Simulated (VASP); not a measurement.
Computed with PBE GGA, VASP's PBE PAW potentials (set 64) (plane waves; VASP).

The input files of a VASP run:

### POSCAR
```
HgS
1.0
  0.0000000000   2.9997769828   2.9997769828
  2.9997769828   0.0000000000   2.9997769828
  2.9997769828   2.9997769828   0.0000000000
Hg S
1 1
Cart
  2.9997769828   5.9995539656   2.9997769828
  1.4998884914   1.4998884914   1.4998884914
```

### KPOINTS
```
Automatic mesh
0
Gamma
10 10 10
0 0 0
```

INCAR:
```
# general
SYSTEM  = HgS
PREC    = Accurate
ENCUT   = 400   # plane-wave cut-off (eV)
LREAL   = F   # projection in real space or not
LASPH   = T   # aspherical one-centre terms

# electronic loop
EDIFF   = 1E-8
NELM    = 100   # most electronic steps
ALGO    = Normal   # blocked Davidson
LMAXMIX = 6

# smearing
ISMEAR  = 1   # Methfessel-Paxton
SIGMA   = 0.1   # width (eV)

# functional
GGA     = PE   # PBE

# ions
IBRION  = 1
NSW     = 30   # most ionic steps
ISIF    = 2   # forces and stress, cell fixed
EDIFFG  = -0.001   # ionic stop

# output
LWAVE   = F
LCHARG  = F
```

POTCAR, in this order: Hg S (PBE.64 set). Program: vasp_std.

The run wrote:

OSZICAR:
```
       N       E                     dE             d eps       ncg     rms          rms(c)
DAV:   1     0.963803663870E+02    0.96380E+02   -0.75322E+03  1230   0.998E+02
DAV:   2    -0.961648542811E+00   -0.97342E+02   -0.92602E+02  1442   0.260E+02
DAV:   3    -0.497358358844E+01   -0.40119E+01   -0.39969E+01  1442   0.542E+01
DAV:   4    -0.500412322063E+01   -0.30540E-01   -0.30535E-01  1407   0.486E+00
DAV:   5    -0.500459665195E+01   -0.47343E-03   -0.47343E-03  1447   0.595E-01    0.925E+00
DAV:   6    -0.456259354027E+01    0.44200E+00   -0.94236E-01  1828   0.149E+01    0.719E+00
DAV:   7    -0.455758485511E+01    0.50087E-02   -0.17314E-01  1247   0.341E+00    0.346E+00
DAV:   8    -0.455579847121E+01    0.17864E-02   -0.18793E-02  1357   0.199E+00    0.269E-01
DAV:   9    -0.455540443803E+01    0.39403E-03   -0.30101E-03  1412   0.907E-01    0.876E-02
DAV:  10    -0.455544118528E+01   -0.36747E-04   -0.27675E-04  1307   0.202E-01    0.744E-02
DAV:  11    -0.455544636301E+01   -0.51777E-05   -0.21156E-05  1407   0.374E-02    0.768E-02
DAV:  12    -0.455544767643E+01   -0.13134E-05   -0.20960E-06  1337   0.975E-03    0.599E-02
DAV:  13    -0.455546975326E+01   -0.22077E-04   -0.25825E-05  1227   0.420E-02    0.463E-02
DAV:  14    -0.455546917189E+01    0.58137E-06   -0.15583E-07  1462   0.411E-03    0.351E-02
DAV:  15    -0.455546752869E+01    0.16432E-05   -0.43377E-06  1272   0.129E-02    0.122E-02
DAV:  16    -0.455546757665E+01   -0.47961E-07   -0.19039E-07  1327   0.348E-03    0.132E-02
DAV:  17    -0.455546758089E+01   -0.42382E-08   -0.58710E-09   916   0.889E-04
   1 F= -.45554676E+01 E0= -.45555304E+01  d E =-.455547E+01
```

**OUTCAR**
```
------------------------ aborting loop because EDIFF is reached ----------------------------------------
  FORCE on cell =-STRESS in cart. coord.  units (eV):
  Direction    XX          YY          ZZ          XY          YZ          ZX
  --------------------------------------------------------------------------------------
  Total        0.0106568      0.0106568      0.0106568      0.0000000      0.0000000      0.0000000
  in kB        0.3162569      0.3162569      0.3162569      0.0000000      0.0000000      0.0000000
  external PRESSURE =       0.3162569 kB  Pullay stress =       0.0000000 kB
  volume of cell :       53.99
      direct lattice vectors                 reciprocal lattice vectors
     0.000000000  2.999776983  2.999776983    -0.166679057  0.166679057  0.166679057
     2.999776983  0.000000000  2.999776983     0.166679057 -0.166679057  0.166679057
     2.999776983  2.999776983  0.000000000     0.166679057  0.166679057 -0.166679057
  FREE ENERGIE OF THE ION-ELECTRON SYSTEM (eV)
  ---------------------------------------------------
  free  energy   TOTEN  =        -4.5554675809 eV

  energy  without entropy=       -4.5556561586  energy(sigma->0) =       -4.55553044

 reached required accuracy - stopping structural energy minimisation
```
(Selected blocks of OUTCAR.)

The compound is HgS in the zinc blende structure, metacinnabar; cinnabar is the stable form. It was relaxed first, which changed the volume by +8 %. The start is the result of an earlier pass.
